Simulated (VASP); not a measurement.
# Core-hole spectrum of Mg3BiSb, part 2 of 4

What does the core hole do to the absorption edge in Mg3BiSb? The cell has space group P3m1, a computed entry that need not be the common form of this compound. The start is a computed cell from the Materials Project.

VASP 6.6.1, plane waves and PAW; the level of theory is named at each step.

So far. Step 2 (Relaxation): At LDA, with these data sets, the largest force is down to 0.0016 eV/Å.

### 3. Supercell without a hole

This step: r2SCAN; plane waves and PAW (Sb, Bi_d, Sb, Mg) (VASP 6.6.1).

System of this step: Mg3BiSb. Symmetry: P3m1, No. 156, trigonal system. Conventional cell: a = 4.664 Å, b = 4.664 Å, c = 7.360 Å, α = 90.00°, β = 90.00°, γ = 120.00°. Sb has 7 Mg at 2.87 to 3.15 Å nearest. Nearest to Bi lie 7 Mg at 2.91 to 3.17 Å. Nearest to Mg lie 3 Sb at 3.15 Å and 3 Bi at 3.17 Å. Nearest to Mg lie 3 Sb at 2.87 Å and 1 Bi at 3.04 Å. Nearest to Mg lie 3 Bi at 2.91 Å and 1 Sb at 2.94 Å. Farther neighbours are not listed.

The cell without a hole gives, with ICORELEVEL = 1, the Kohn-Sham core levels of the initial state. It is a supercell, which puts a hole 7.4 Å from its nearest image.

INCAR reads:

```
SYSTEM = Mg3BiSb
PREC = Accurate
ENCUT = 400
EDIFF = 1E-06
NELM = 100
ISMEAR = 0
SIGMA = 0.05
LREAL = .FALSE.
ALGO = Normal
METAGGA = R2SCAN
LASPH = .TRUE.
NBANDS = 72
LWAVE = .FALSE.
LCHARG = .FALSE.
KPAR = 2
NCORE = 4
ICORELEVEL = 1
```

POSCAR reads:

```
Mg3BiSb
1.0
    9.3286809250      0.0000000000      0.0000000000
   -4.6643404626      8.0788746648      0.0000000000
    0.0000000000      0.0000000000      7.3603450000
Sb Bi Sb Mg
1 4 3 12
Direct
    0.3333333350      0.1666666650      0.2276015587
    0.1666666650      0.3333333350      0.7764624620
    0.1666666650      0.8333333350      0.7764624620
    0.6666666650      0.3333333350      0.7764624620
    0.6666666650      0.8333333350      0.7764624620
    0.3333333350      0.6666666650      0.2276015587
    0.8333333350      0.1666666650      0.2276015587
    0.8333333350      0.6666666650      0.2276015587
    0.0000000000      0.0000000000      0.0044207813
    0.0000000000      0.5000000000      0.0044207813
    0.5000000000      0.0000000000      0.0044207813
    0.5000000000      0.5000000000      0.0044207813
    0.1666666650      0.3333333350      0.3640768459
    0.1666666650      0.8333333350      0.3640768459
    0.6666666650      0.3333333350      0.3640768459
    0.6666666650      0.8333333350      0.3640768459
    0.3333333350      0.1666666650      0.6274383520
    0.3333333350      0.6666666650      0.6274383520
    0.8333333350      0.1666666650      0.6274383520
    0.8333333350      0.6666666650      0.6274383520
```

KPOINTS reads:

```
Automatic mesh
0
Gamma
3 3 3
0 0 0
```

Potentials, in the order of the species: Sb, Bi_d, Sb and Mg (PBE family, release 64).

Started as:

```sh
$ mpirun -np 8 vasp_std
```

The program printed:

```text
[banner, memory and clock lines left out]
running    8 mpi-ranks, on    1 nodes
 distrk:  each k-point on    4 cores,    2 groups
 distr:  one band on    4 cores,    1 groups

 POSCAR found type information on POSCAR SbBiSbMg
 POSCAR found :  4 types and      20 ions
|                                                                             |
|               ----> ADVICE to this user running VASP <----                  |
|                                                                             |
|     You have a (more or less) 'large supercell' and for larger cells it     |
|     might be more efficient to use real-space projection operators.         |
|     Therefore, try LREAL= Auto in the INCAR file.                           |
|     Mind: For very accurate calculation, you might also keep the            |
|     reciprocal projection scheme (i.e. LREAL=.FALSE.).                      |
|                                                                             |

 [... a notice as in an earlier step ...]

 LDA part: xc-table for (None), standard interpolation
 POSCAR, INCAR and KPOINTS ok, starting setup
 FFT: planning ... GRIDC
 FFT: planning ... GRID_SOFT
 FFT: planning ... GRID
 WAVECAR not read
 entering main loop
       N       E                     dE             d eps       ncg     rms          rms(c)
DAV:   1     0.405322937680E+03    0.40532E+03   -0.38684E+04  1152   0.108E+03
DAV:   2    -0.331525547211E+03   -0.73685E+03   -0.70338E+03  1120   0.284E+02
DAV:   3    -0.409881699090E+03   -0.78356E+02   -0.77298E+02  1248   0.115E+02
DAV:   4    -0.413069298398E+03   -0.31876E+01   -0.31798E+01  1208   0.253E+01
DAV:   5    -0.413214640094E+03   -0.14534E+00   -0.14533E+00  1424   0.500E+00    0.794E+00
DAV:   6    -0.394259002521E+03    0.18956E+02   -0.63824E+00  1120   0.138E+01    0.491E+00
DAV:   7    -0.394300768807E+03   -0.41766E-01   -0.17988E+00  1208   0.360E+00    0.237E+00
DAV:   8    -0.394364345518E+03   -0.63577E-01   -0.15299E-01  1160   0.171E+00    0.907E-01
DAV:   9    -0.394368798992E+03   -0.44535E-02   -0.25605E-02  1168   0.954E-01    0.179E-01
DAV:  10    -0.394368658933E+03    0.14006E-03   -0.29593E-03  1400   0.263E-01    0.488E-02
DAV:  11    -0.394368724619E+03   -0.65686E-04   -0.43916E-04  1216   0.755E-02    0.339E-02
DAV:  12    -0.394368751365E+03   -0.26746E-04   -0.44299E-05  1216   0.246E-02    0.992E-03
DAV:  13    -0.394368744810E+03    0.65543E-05   -0.10267E-05  1112   0.175E-02    0.575E-03
DAV:  14    -0.394368744128E+03    0.68265E-06   -0.18149E-06   864   0.357E-03
   1 F= -.39436874E+03 E0= -.39436874E+03  d E =-.153731E-10
```

Elapsed: 3.5 min, on 8 MPI ranks of Intel Xeon Platinum 8375C at 2.90GHz (Ice Lake), shared host; peak memory 2 GiB.

From OUTCAR (step 3):

```text
  LATTYP: Found a hexagonal cell.
 ALAT       =     9.3286809250
 C/A-ratio  =     0.7890016884

 Subroutine GETGRP returns: Found  6 space group operations
 (whereof  2 operations were pure point group operations)

The static configuration has the point symmetry C_1h.
 The point group associated with its full space group is C_3v.

 Found      7 irreducible k-points:

   k-points           NKPTS =      7   k-points in BZ     NKDIM =      7   number of bands    NBANDS=     72

   dimension x,y,z NGX =    64 NGY =   64 NGZ =   48
   dimension x,y,z NGXF=   128 NGYF=  128 NGZF=   96

   ENCUT  =  400.0 eV  29.40 Ry    5.42 a.u.  15.21 15.21 12.00*2*pi/ulx,y,z

   NELECT =     104.0000    total number of electrons

 the core state eigenenergies are
   1-  1s -30409.9026  2s  -4645.4044  2p  -4175.7198  3s   -914.3389  3p   -760.0283
       3d   -524.6807  4s   -147.3804  4p    -99.6271  4d    -29.5623
   2-  1s -90858.7337  2s -16362.8425  2p -14003.0119  3s  -3964.6712  3p  -3288.8058
       3d  -2612.4765  4s   -916.2429  4p   -693.6949  4d   -439.2721  4f   -159.1805
       5s   -156.4660  5p    -93.5547
   3-  1s -90858.7337  2s -16362.8425  2p -14003.0119  3s  -3964.6712  3p  -3288.8058
       3d  -2612.4765  4s   -916.2429  4p   -693.6949  4d   -439.2721  4f   -159.1805
       5s   -156.4660  5p    -93.5547
   4-  1s -90858.7337  2s -16362.8425  2p -14003.0119  3s  -3964.6712  3p  -3288.8058
       3d  -2612.4765  4s   -916.2429  4p   -693.6949  4d   -439.2721  4f   -159.1805
       5s   -156.4660  5p    -93.5547
   5-  1s -90858.7337  2s -16362.8425  2p -14003.0119  3s  -3964.6712  3p  -3288.8058
       3d  -2612.4765  4s   -916.2429  4p   -693.6949  4d   -439.2721  4f   -159.1805
       5s   -156.4660  5p    -93.5547
   6-  1s -30409.9026  2s  -4645.4045  2p  -4175.7199  3s   -914.3389  3p   -760.0283
       3d   -524.6807  4s   -147.3804  4p    -99.6272  4d    -29.5623
   7-  1s -30409.9026  2s  -4645.4045  2p  -4175.7199  3s   -914.3389  3p   -760.0283
       3d   -524.6807  4s   -147.3804  4p    -99.6272  4d    -29.5623
   8-  1s -30409.9026  2s  -4645.4045  2p  -4175.7199  3s   -914.3389  3p   -760.0283
       3d   -524.6807  4s   -147.3804  4p    -99.6272  4d    -29.5623
   9-  1s  -1275.5842  2s    -79.6701  2p    -45.7922
  10-  1s  -1275.5842  2s    -79.6701  2p    -45.7922
  11-  1s  -1275.5842  2s    -79.6701  2p    -45.7922
  12-  1s  -1275.5842  2s    -79.6701  2p    -45.7922
  13-  1s  -1274.4394  2s    -78.7935  2p    -44.9163
  14-  1s  -1274.4394  2s    -78.7935  2p    -44.9163
  15-  1s  -1274.4394  2s    -78.7935  2p    -44.9163
  16-  1s  -1274.4394  2s    -78.7935  2p    -44.9163
  17-  1s  -1274.3213  2s    -78.6973  2p    -44.8202
  18-  1s  -1274.3213  2s    -78.6973  2p    -44.8202
  19-  1s  -1274.3213  2s    -78.6973  2p    -44.8202
  20-  1s  -1274.3213  2s    -78.6973  2p    -44.8202

 E-fermi :   4.4692

 k-point     1 :       0.0000    0.0000    0.0000
  band No.  band energies     occupation
    ...
     48       3.3469      2.00000
     49       3.3469      2.00000
     50       3.8853      2.00000
     51       3.8853      2.00000
     52       4.2269      2.00000
     53       4.8829      0.00000
     54       4.8829      0.00000
     55       4.8829      0.00000
     56       5.0906      0.00000
     57       5.6646      0.00000
    ...

 k-point     2 :       0.3333    0.0000    0.0000
  band No.  band energies     occupation
    ...
     48       2.6223      2.00000
     49       2.9944      2.00000
     50       3.5056      2.00000
     51       3.8154      2.00000
     52       3.9577      2.00000
     53       5.2097      0.00000
     54       5.3446      0.00000
     55       5.3446      0.00000
     56       6.1355      0.00000
     57       6.3999      0.00000
    ...

  Total       -5.0370150     -5.0370150     -3.3111038      0.0000000      0.0000000     -0.0000000
  in kB      -14.5483769    -14.5483769     -9.5634391      0.0000000      0.0000000     -0.0000000
  external PRESSURE =     -12.8867310 kB  Pullay stress =       0.0000000 kB

  energy-cutoff  :      400.00
  volume of cell :      554.71
      direct lattice vectors                 reciprocal lattice vectors
     9.328680925  0.000000000  0.000000000     0.107196292  0.061889808  0.000000000
    -4.664340463  8.078874665  0.000000000     0.000000000  0.123779616  0.000000000
     0.000000000  0.000000000  7.360345000     0.000000000  0.000000000  0.135863197

 POSITION                                       TOTAL-FORCE (eV/Angst)
 -----------------------------------------------------------------------------------
      2.33217      1.34648      1.67523         0.000000     -0.000000      0.077177
     -0.00000      2.69296      5.71503        -0.000006      0.000003     -0.092461
     -2.33217      6.73240      5.71503         0.000000     -0.000007     -0.092461
      4.66434      2.69296      5.71503         0.000006      0.000003     -0.092461
      2.33217      6.73240      5.71503        -0.000000      0.000000     -0.092453
      0.00000      5.38592      1.67523         0.000000      0.000000      0.077177
      6.99651      1.34648      1.67523         0.000000     -0.000000      0.077177
      4.66434      5.38592      1.67523        -0.000000      0.000000      0.077177
      0.00000      0.00000      0.03254        -0.000000     -0.000000     -0.000280
     -2.33217      4.03944      0.03254         0.000000     -0.000000     -0.000280
      4.66434      0.00000      0.03254         0.000000     -0.000000     -0.000280
      2.33217      4.03944      0.03254        -0.000000      0.000000     -0.000280
     -0.00000      2.69296      2.67973         0.000000     -0.000000      0.008060
     -2.33217      6.73240      2.67973        -0.000000      0.000000      0.008060
      4.66434      2.69296      2.67973        -0.000000     -0.000000      0.008060
      2.33217      6.73240      2.67973         0.000000     -0.000000      0.008060
      2.33217      1.34648      4.61816         0.000000     -0.000000      0.007502
      0.00000      5.38592      4.61816         0.000000      0.000000      0.007502
      6.99651      1.34648      4.61816         0.000000     -0.000000      0.007502
      4.66434      5.38592      4.61816        -0.000000      0.000000      0.007502
 -----------------------------------------------------------------------------------
    total drift:                                0.000162     -0.000094     -0.014280

  FREE ENERGIE OF THE ION-ELECTRON SYSTEM (eV)
  ---------------------------------------------------
  free  energy   TOTEN  =      -394.3687441278 eV

  energy  without entropy=     -394.3687441278  energy(sigma->0) =     -394.36874413

[... 6 further parts left out ...]
```

The PAW data sets were made with PBE, which is usual practice but a small mismatch for other functionals.

This step gave:

```yaml
free_energy_toten: -394.3687 eV
fermi_energy: 4.469 eV
pressure: -1.289 GPa
```

(Continued in part 3 of 4.)

[Lines on the potential files, build, host, timing and source positions are cut from VASP's logs without a mark.]

[Logs are printed without paths, hosts, clocks, repeated set-up lines and the standing remarks that a program may print on its own settings, such as how far it seeks lower states.]

[Hosts, paths, dates, database ids (printed as entryN), source tags and the programs' standing remarks are cut or masked in the printed files.]
